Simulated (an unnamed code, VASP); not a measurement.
**CuNi (Cu-Ni stack, (100) layers): VASP beside the unnamed code**

One calculation is typed for both programs; each brings its own data sets. How far apart do they land? The cell is taken from a series of runs on this material, whose earlier steps may have relaxed, scaled, displaced or heated it; both programs get it as it stands.

Main program and level: unnamed code; plane waves, with VASP 6.6.1 beside it; PBEsol.

## (1) Set-up

The cell holds 2 atoms: 1 Cu and 1 Ni. Cell: a = 2.355 Å, b = 2.355 Å, c = 27.320 Å, α = 90.0°, β = 90.0°, γ = 90.0°. It derives from CuNi. Vacuum lies along c.

## (2) the unnamed code: zone-centre phonons, PBEsol

The unnamed code runs on its default PAW (the set named soft_2) files.

Second derivatives magnify differences that forces hide, and they need a tight electronic threshold.

File input.yaml:

```yaml
crystal:
  lattice:
    - [2.3554164117, 0.0, 0.0]
    - [0.0, 2.3554164117, 0.0]
    - [0.0, 0.0, 27.3200001408]
  atoms:
    - { symbol: Cu, position: [0.0, 0.0, 0.2004103912] }
    - { symbol: Ni, position: [0.5, 0.5, 0.2666467074], spin: 0.47 }
  periodic: [true, true, false]
kpoints:
  mp_grid: { grid: [6, 6, 1] }
hamiltonian:
  xc: pbesol
scf:
  occupations: { method: gaussian, width: 0.15 }
output:
  eigenvalues: true
  populations: true
magnetization:
  spin_polarized: true
phonons:
  method: dfpt
  qmesh: [2, 2, 1]
  temperatures: { t_max: 1000, t_step: 50 }
  qpath:
    path: [[0.0, 0.0, 0.0], [0.0, 0.5, 0.0], [0.5, 0.5, 0.0], [0.0, 0.0, 0.0]]
    npoints: 10
```

Started as:

```bash
$ dft run input.yaml --threads 4 --pin off --max-ram 16384MiB --backend cpu --events-out ev --progress --plain --runs-dir out
```

Numbers of over 12 decimals in the logs are rounded to 6 here.

The program printed:

```text
Engine: dft, aarch64-unknown-linux-gnu
Pseudopotentials: kind: paw
Pseudopotential: Cu, paw, valence charge 19, recommended cutoff 420 eV (normal), Cu.paw
Pseudopotential: Ni, paw, valence charge 18, recommended cutoff 420 eV (normal), Ni.paw
Functional definition: PBEsol
  exchange = pbesol_x
  correlation = pbesol_c
Crystal: 2 atoms, lattice volume = 151.571 Å³
Basis set: ecut = 420 eV, 2927 PW (Γ), exchange–correlation on 32×32×384 points (8 copies of the dense FFT grid, shifted against one another)
Bands: 23, of which v1, the nominal top of the filled ones, is band 19 counted from 1 (18 counted from 0)
Symmetry: 8 space group operations
Space group: P4mm (ITA 99), of the structure as read, at distance tolerance 5.3e-5 Å
Magnetic group: BNS 99.163 (UNI 823), of the structure as read, at distance tolerance 5.3e-5 Å
k-points: 10 of 36
Non-local potential: Cu, projectors of the file, l = 0: 3, l = 1: 2, l = 2: 3, l = 3: 1
Non-local potential: Ni, projectors of the file, l = 0: 3, l = 1: 2, l = 2: 3, l = 3: 1
PAW form: soft (Blöchl's): semilocal exchange-correlation on the pseudo side does not see the compensation charge
PAW frozen core: Cu, regenerated for the run's functional, and the local potential with it (the file was generated under x = pbe(κ = 0.804, μ = 0.219515), c = pbe(β = 0.066725))
PAW frozen core: Ni, regenerated for the run's functional, and the local potential with it (the file was generated under x = pbe(κ = 0.804, μ = 0.219515), c = pbe(β = 0.066725))
PAW one-centre angular grid: Cu, 590 points (default); XC on 64 Gauss nodes
PAW one-centre angular grid: Ni, 590 points (default); XC on 64 Gauss nodes
Initial density: superposition of atomic densities (neutral atoms: chi_scale 0, normalization atom)
Starting moments: Σ|m| = 0.47 μB on 1 of 2 sites
Initial wavefunctions: pseudopotential atomic-orbital guess
Functional: x = pbesol(κ = 0.804, μ = 0.123457), c = pbesol(β = 0.046)
SCF 1 converged in 15 iterations: F = -12392.055701 eV  dr2 = 9.90e-11
  greatest PAW one-centre occupation: 1.001 electrons in one spin orbital (limit 2), on the Ni atom at site 1 (counted from 0), in its partial waves of l = 1
a single point of the input's cell can leave the moments in the input for a lower state (scf.lower_state_search): this run first made a single point of its cell. This run's own SCFs start from the density of the state that the single point found, with the moments in the input. The single point stayed on the moments in the input.
Initial density: read from a saved state, or passed on in memory by an earlier SCF of this step, an earlier step, the calling program or the single point that the run made first
Stability of the state it starts from, as read at its close in the collinear treatment: not read negative (Ritz values of 1 − χ₀K, real part plus size of imaginary part, from 0.86 to 0.96, by its mixing steps under the symmetry group of the SCF that read it); its run was given moments
Starting moments: Σ|m| = 0.47 μB on 1 of 2 sites; this step starts from the density that it was given
iter 1 solved again at ethr=1.82e-6 eV; its pass at ethr=3.10e-3 eV (dr2=6.74e-4 eV) is discarded
SCF iter   1: F=—  HF=-12392.055681 eV  |F-HF|=—  |Δ(HF+E_count)|=         —  Δρ=2.48e-6 (↑1.16e-6 ↓2.48e-6)  dr2=9.38e-9  dr2_m=3.78e-9  M=0.456 μB ∫|m|=0.553 μB  β_m=0.65  ethr=1.82e-6  ⟨swp⟩=5.2  Hψ=4996  notcnv=0
eigensolver tolerance schedule: the retry pair's looser diagonalisation over-reported the residual by 71850.94 of it (diagonalisation noise at an unbounded share of the residual, at the tolerance the schedule requests for it); recorded, not acted on — ethr = c·dr2/N_el stays at c = 1.0e-1
preconditioner: auto → LDOS  [metal: Δε(μ)=0.056 eV  Ē_g=7.528 eV  σ=0.150 eV  W_gap=0.20  n_scr=14 (ndim 8)  ℏωp=13.8 eV  f_vac=0.796  D(μ)=2.59/eV (n_scr^D=14)]
spin=Collinear: LDOS preconditioning applied to the charge; magnetization (m = ρ↑ − ρ↓) channel mixes plain (no charge-response kernel on spin).
SCF iter   2: F=—  HF=-12392.055701 eV  |F-HF|=—  |Δ(HF+E_count)|=   2.00e-5  Δρ=2.06e-6 (↑7.17e-7 ↓2.06e-6)  dr2=4.09e-9  dr2_m=2.36e-9  M=0.456 μB ∫|m|=0.553 μB  β_m=0.33  ethr=2.54e-11  ⟨swp⟩=6.3  Hψ=1845  notcnv=0
SCF iter   3: F=—  HF=-12392.055701 eV  |F-HF|=—  |Δ(HF+E_count)|=   8.59e-9  Δρ=1.08e-6 (↑4.07e-7 ↓1.08e-6)  dr2=1.54e-9  dr2_m=6.30e-10  M=0.456 μB ∫|m|=0.553 μB  β_m=0.52  ethr=1.11e-11  ⟨swp⟩=1.5  Hψ=492  notcnv=0
SCF iter   4: F=—  HF=-12392.055701 eV  |F-HF|=—  |Δ(HF+E_count)|=   3.60e-9  Δρ=6.08e-7 (↑2.39e-7 ↓6.08e-7)  dr2=6.80e-10  dr2_m=1.92e-10  M=0.456 μB ∫|m|=0.553 μB  β_m=0.56  ethr=4.17e-12  ⟨swp⟩=1.8  Hψ=596  notcnv=0
SCF iter   5: F=—  HF=-12392.055701 eV  |F-HF|=—  |Δ(HF+E_count)|=  8.93e-10  Δρ=4.45e-7 (↑1.79e-7 ↓4.45e-7)  dr2=3.81e-10  dr2_m=9.58e-11  M=0.456 μB ∫|m|=0.553 μB  β_m=0.43  ethr=1.84e-12  ⟨swp⟩=1.4  Hψ=516  notcnv=0
SCF iter   6: F=—  HF=-12392.055701 eV  |F-HF|=—  |Δ(HF+E_count)|=  1.47e-10  Δρ=3.39e-7 (↑1.25e-7 ↓3.39e-7)  dr2=2.28e-10  dr2_m=5.23e-11  M=0.456 μB ∫|m|=0.553 μB  β_m=0.36  ethr=1.03e-12  ⟨swp⟩=1.2  Hψ=473  notcnv=0
SCF iter   7: F=—  HF=-12392.055701 eV  |F-HF|=—  |Δ(HF+E_count)|=  7.28e-12  Δρ=3.46e-7 (↑1.25e-7 ↓3.46e-7)  dr2=2.20e-10  dr2_m=5.56e-11  M=0.456 μB ∫|m|=0.553 μB  β_m=0.31  ethr=1.00e-12  ⟨swp⟩=1.1  Hψ=475  notcnv=0
SCF iter   8: F=—  HF=-12392.055701 eV  |F-HF|=—  |Δ(HF+E_count)|=  5.44e-10  Δρ=6.95e-7 (↑2.67e-7 ↓6.95e-7)  dr2=5.85e-10  dr2_m=2.71e-10  M=0.456 μB ∫|m|=0.553 μB  β_m=0.66  ethr=1.00e-12  ⟨swp⟩=1.1  Hψ=463  notcnv=0  recentre
SCF iter   9: F=—  HF=-12392.055701 eV  |F-HF|=—  |Δ(HF+E_count)|=  1.82e-11  Δρ=1.16e-6 (↑5.67e-7 ↓1.16e-6)  dr2=1.18e-9  dr2_m=9.30e-10  M=0.456 μB ∫|m|=0.553 μB  β_m=0.38  ethr=1.00e-12  ⟨swp⟩=2.2  Hψ=596  notcnv=0
SCF iter  10: F=—  HF=-12392.055701 eV  |F-HF|=—  |Δ(HF+E_count)|=  5.93e-10  Δρ=5.42e-8 (↑5.37e-8 ↓5.42e-8)  dr2=1.23e-11  dr2_m=3.90e-13  M=0.456 μB ∫|m|=0.553 μB  β_m=0.69  ethr=1.00e-12  ⟨swp⟩=2.5  Hψ=633  notcnv=0
SCF iter  11: F=—  HF=-12392.055701 eV  |F-HF|=—  |Δ(HF+E_count)|=  6.37e-10  Δρ=5.12e-8 (↑4.21e-8 ↓5.12e-8)  dr2=7.47e-12  dr2_m=6.72e-13  M=0.456 μB ∫|m|=0.553 μB  β_m=0.63  ethr=1.00e-12  ⟨swp⟩=1.1  Hψ=465  notcnv=0
SCF iter  12: F=-12392.055701 eV  HF=-12392.055701 eV  |F-HF|=3.09e-11  |Δ(HF+E_count)|=  5.77e-10  Δρ=2.54e-8 (↑1.93e-8 ↓2.54e-8)  dr2=3.61e-12  dr2_m=1.13e-13  M=0.456 μB ∫|m|=0.553 μB  ethr=1.00e-12  ⟨swp⟩=9.6  Hψ=3142  notcnv=0
SCF 2 converged in 12 iterations: F = -12392.055701 eV  dr2 = 3.61e-12
phonons: the bands overlap, so this run is a metal and interpolates without the dipole-dipole term. If the crystal is really an insulator or semiconductor, its LO-TO splitting is missing
NSCF: frozen V_eff on 10 k-points
WARN: eigensolver did not converge (σ=↑ k=2): 1 band(s) unlocked after 2 eigensolves, warm-restarted (20 sweeps on the last) at ethr=1.98e-12 eV (storage-precision floor; scheduled 1.00e-12 eV) (lowest unlocked band 22, counted from 0; max residual 3.73e-5 eV among the unlocked bands, 3.73e-5 eV over every band; other slots of this pass that fall short are told together in one closing line; warning suppressed until the next SCF loop or pass starts)
WARN: eigensolver did not converge in 12 slots of this pass, the one above among them; of largest residual over every band (σ=↑ k=8): 1 band(s) unlocked (lowest unlocked band 22, counted from 0; max residual 9.75e-4 eV among the unlocked bands, 9.75e-4 eV over every band); of lowest unlocked band (σ=↑ k=2): band 22
NSCF: frozen V_eff on 16 k-points
DFPT response loops at q = (0, 0, 0) (fractional): preconditioner auto → none (partly filled bands, converged f_vac=0.796); β = 0.30; Anderson in place of MSR1
NSCF: frozen V_eff on 32 k-points
DFPT response loops at q = (0, -0.5, 0) (fractional): mixed as the last ones told, above
NSCF: frozen V_eff on 32 k-points
DFPT response loops at q = (-0.5, -0.5, 0) (fractional): mixed as the last ones told, above
SCF converged after 12 iterations
Magnetization: 0.4558 μB (18.7279 up, 18.2721 down)
Absolute magnetization: 0.5551 μB (∫|ρ↑−ρ↓|, with the PAW one-centre terms)
Spin contamination: 0.0094 ħ² per cell (⟨S²⟩ above its minimum at these occupations)
Per-site moments (μB) at R_I (Å): [(0.00557176, 0.971609), (0.488481, 0.971609)]
Free energy (F): -12392.055701 eV
Harris-Foulkes:  -12392.055701 eV  (|F-HF|=3.09e-11)
Internal energy: -12392.026527 eV  (E = F + TS)
E sigma→0 (E₀):  -12392.041114 eV
Entropy (-TS):   -0.029173 eV (-14.587 meV/atom)
Fermi energy:    -4.995368 eV
--- Per-component energies (eV) ---
  E_band       = -1458.916633
  E_kinetic    = 584.108430
  E_local      = -135197.024484  (includes V_loc(G=0)·N_el)
  E_nonlocal   = 1034.968354
  E_hartree    = 66662.056585
  E_xc         = -171.555537
  E_vxc        = -222.100027  (∫ρ·V_xc dr)
  E_paw        = -3226.791354  (= ΣΔE_a)
  E_vpaw       = -982.982930  (= ΣTr[D̂ρ^β])
  E_aug_tail   = 0.000759  (compensation charges beyond the density's cutoff)
  E_ewald      = 57921.807229
  E_core_change = 0.403491  (= ΣΔE_core)
  E_smearing   = -0.029173  (= −TS)
  E_closure    = -0.000000  (closes the sum)
  Σ components = -12392.055701   (vs F -12392.055701, Δ=0.00e0)
--- Band table (eV; the first three rows and the last of 20) ---
  k-point 0 ↑: bands = [... 15 lower, -6.4346, -6.4049, -5.5371, -5.5371, -5.2999, -4.3102, -0.3396, 0.0476]
  k-point 1 ↑: bands = [... 15 lower, -6.6465, -6.3308, -5.7171, -5.5511, -5.4808, -2.8592, 0.3866, 0.8183]
  k-point 2 ↑: bands = [... 15 lower, -6.8980, -6.0507, -5.9153, -5.4705, -4.3170, -0.2951, 1.8038, 2.6817]
  k-point 9 ↓: bands = [... 15 lower, -5.7838, -5.1474, -4.0402, 0.1627, 0.1627, 4.9741, 4.9741, 5.9332]
--- Phonons (Γ-DFPT): 4 representative perturbations + reference (Σ response iterations 38) ---
  ASR residual: 7.380e-5 → 0.000e0 eV/Å²; symmetrization residual: 2.804e-6 eV/Å²
  ASR residual per site (eV/Å²): 2.85e-5 7.38e-5
  Γ frequencies (cm⁻¹): 0.00 0.00 0.00 143.22 143.22 222.34
--- Phonons (arbitrary-q DFPT): 3 irreducible q on the 2×2×1 mesh ---
  q = [0.0000, 0.0000, 0.0000] (star 1, of the zone-centre solve; hermiticity 1.01e-6, symmetrization 4.42e-12): -0.00 -0.00 0.00 143.22 143.22 222.34
  q = [0.0000, -0.5000, 0.0000] (star 2, 6 solved perturbations in 96 linear systems a pass and spin channel, the states on 16 of 36 k-point pairs; hermiticity 3.87e-7, symmetrization 1.45e-13): 36.23 65.23 129.96 162.22 264.73 292.98
  q = [-0.5000, -0.5000, 0.0000] (star 1, 4 solved perturbations in 52 linear systems a pass and spin channel, the states on 16 of 36 k-point pairs; hermiticity 1.76e-7, symmetrization 2.30e-10): 148.78 195.79 226.27 226.27 284.74 284.74
  sum rule: each row above includes the acoustic sum rule's correction from the zone centre's row sums; it moved no ω² by more than (0.58 cm⁻¹)²
  mesh force constants: q→R imaginary residual 1.32e-17; ASR residual 7.380e-5 → 0.000e0 eV/Å²; symmetrization residual 3.553e-15 eV/Å²
  interpolated dispersion: 31 rows × 6 modes
  density of states and harmonic sums: on the 26×26×1 q-mesh, interpolated from the force constants of a 2×2×1 supercell (no non-analytic term)
  largest difference from the sums on the solved wave vectors: F 9.34e-2 eV, S 1.52e-4 and C_V 5.81e-5 eV/K
  zero-point energy: 0.063428 eV/cell   skipped modes (ω ≤ 0): 15, of them read as no rigid motion or as one in doubt: 12 (7.101e-2 modes/cell left out, lowest -28.28 cm⁻¹)   left out of the sums: 1.26e-2 of the cell's modes: C_V's classical limit lies that fraction below 3 k_B per atom; for a crystal, a wire or a layer, F and S can be off by more, and a phonons.interpolated_qmesh denser along its periods is the remedy for the sampling
--- Löwdin populations: 2 sites ---
  site symbol       q [e]    m [muB]
     0     Cu     18.7860     0.0044
     1     Ni     17.8678     0.4811
  spilling = 0.009356 (of n_electrons = 37.000000)
```

The job ended after 80 s (4 threads of Arm Neoverse V1, shared host; peak memory 1.5 GiB).

(Continued in part 2 of 2.)

[Lines on the potential files, build, host, timing and source positions are cut from VASP's logs without a mark.]

[Logs are printed without paths, hosts, clocks, repeated set-up lines and the standing remarks that a program may print on its own settings, such as how far it seeks lower states.]

[Hosts, paths, dates, database ids (printed as entryN), source tags and the programs' standing remarks are cut or masked in the printed files.]

[VASP runs that did not converge can be left out without a line of their own.]
